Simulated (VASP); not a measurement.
Output of a VASP run:

File OSZICAR:
```
       N       E                     dE             d eps       ncg     rms          rms(c)
DAV:   1     0.622906816106E+02    0.62291E+02   -0.50281E+03  2520   0.323E+02
DAV:   2    -0.759133673469E+01   -0.69882E+02   -0.66199E+02  3124   0.102E+02
DAV:   3    -0.100138286493E+02   -0.24225E+01   -0.23926E+01  3124   0.152E+01
DAV:   4    -0.100697180724E+02   -0.55889E-01   -0.55844E-01  3224   0.196E+00
DAV:   5    -0.100703687168E+02   -0.65064E-03   -0.65062E-03  3032   0.180E-01    0.172E+01
DAV:   6    -0.984696773981E+01    0.22340E+00   -0.32887E-02  3076   0.116E+00    0.110E+01
DAV:   7    -0.983716003295E+01    0.98077E-02   -0.79519E-02  3496   0.115E+00    0.143E+00
DAV:   8    -0.983134685914E+01    0.58132E-02   -0.79027E-03  2836   0.349E-01    0.286E-01
DAV:   9    -0.983153891586E+01   -0.19206E-03   -0.68180E-04  2964   0.769E-02    0.120E-01
DAV:  10    -0.983162220025E+01   -0.83284E-04   -0.51069E-05  3160   0.220E-02    0.406E-02
DAV:  11    -0.983163130728E+01   -0.91070E-05   -0.87871E-06  2932   0.118E-02    0.362E-02
DAV:  12    -0.983163092109E+01    0.38619E-06   -0.48425E-07  2788   0.258E-03    0.150E-02
DAV:  13    -0.983163070808E+01    0.21301E-06   -0.15074E-07  3124   0.119E-03    0.352E-03
DAV:  14    -0.983163069617E+01    0.11909E-07   -0.11146E-08  1640   0.362E-04
   1 F= -.98316307E+01 E0= -.98316307E+01  d E =-.361320E-21
 imaginary and real dielectric function
```

**OUTCAR**
```
------------------------ aborting loop because EDIFF is reached ----------------------------------------
  FORCE on cell =-STRESS in cart. coord.  units (eV):
  Direction    XX          YY          ZZ          XY          YZ          ZX
  --------------------------------------------------------------------------------------
  Total       -0.0014422     -0.0014422     -0.0014422      0.0000000      0.0000000     -0.0000000
  in kB       -0.0387094     -0.0387094     -0.0387094      0.0000000      0.0000000     -0.0000000
  external PRESSURE =      -0.0387094 kB  Pullay stress =       0.0000000 kB
  volume of cell :       59.69
      direct lattice vectors                 reciprocal lattice vectors
     0.000000000  3.101917154  3.101917154    -0.161190636  0.161190636  0.161190636
     3.101917154  0.000000000  3.101917154     0.161190636 -0.161190636  0.161190636
     3.101917154  3.101917154  0.000000000     0.161190636  0.161190636 -0.161190636
 POSITION                                       TOTAL-FORCE (eV/Angst)
 -----------------------------------------------------------------------------------
      0.00000      0.00000      0.00000         0.000000      0.000000      0.000000
      3.10192      3.10192      3.10192         0.000000     -0.000000     -0.000000
 -----------------------------------------------------------------------------------
    total drift:                               -0.000000      0.000000      0.000000
  FREE ENERGIE OF THE ION-ELECTRON SYSTEM (eV)
  ---------------------------------------------------
  free  energy   TOTEN  =        -9.8316306962 eV

  energy  without entropy=       -9.8316306962  energy(sigma->0) =       -9.83163070

 plasma frequency squared (from intraband transitions) (eV^2)
  --------------------------------------------------------------------------------------
       0.000      -0.000       0.000
      -0.000       0.000      -0.000
       0.000       0.000       0.000

 plasma frequency squared (from interband transitions, int dw w eps(2)(w)) (eV^2)
  --------------------------------------------------------------------------------------
     344.497       0.000       0.000      -0.000      -0.000      -0.000
       0.000       0.000     344.497       0.000      -0.000       0.000
      -0.000       0.000      -0.000      -0.000     344.497       0.000
```
(Selected blocks of OUTCAR.)

POSCAR:
```
SrSe
1
    0.0000000000     3.1019171537     3.1019171537
    3.1019171537     0.0000000000     3.1019171537
    3.1019171537     3.1019171537     0.0000000000
Sr Se
1 1
Direct
  0.0000000000   0.0000000000   0.0000000000
  0.5000000000   0.5000000000   0.5000000000
```

Task: Write an INCAR and KPOINTS that could have produced this output.

Result: Several could match; the one computed here: the input of the run itself, PBEsol GGA, plane waves, VASP's PBE PAW potentials (set 64).

**INCAR**
```
ALGO = Normal
CSHIFT = 0.1
EDIFF = 1E-7
ENCUT = 400
GGA = PS
ISMEAR = 0
LASPH = .TRUE.
LCHARG = .FALSE.
LMAXMIX = 4
LOPTICS = .TRUE.
LREAL = .FALSE.
LWAVE = .FALSE.
NBANDS = 36
NEDOS = 1001
NELM = 100
PREC = Accurate
SIGMA = 0.01
SYSTEM = SrSe
```

File KPOINTS:
```
Automatic mesh
0
Gamma
9 9 9
0 0 0
```

POTCAR, in this order: Sr_sv Se (PBE.64 set). Program: vasp_std.

The dielectric response may not be converged in the k-mesh; for small gaps it tends to come out too large.

The compound is SrSe in the rock salt structure. It was relaxed first.
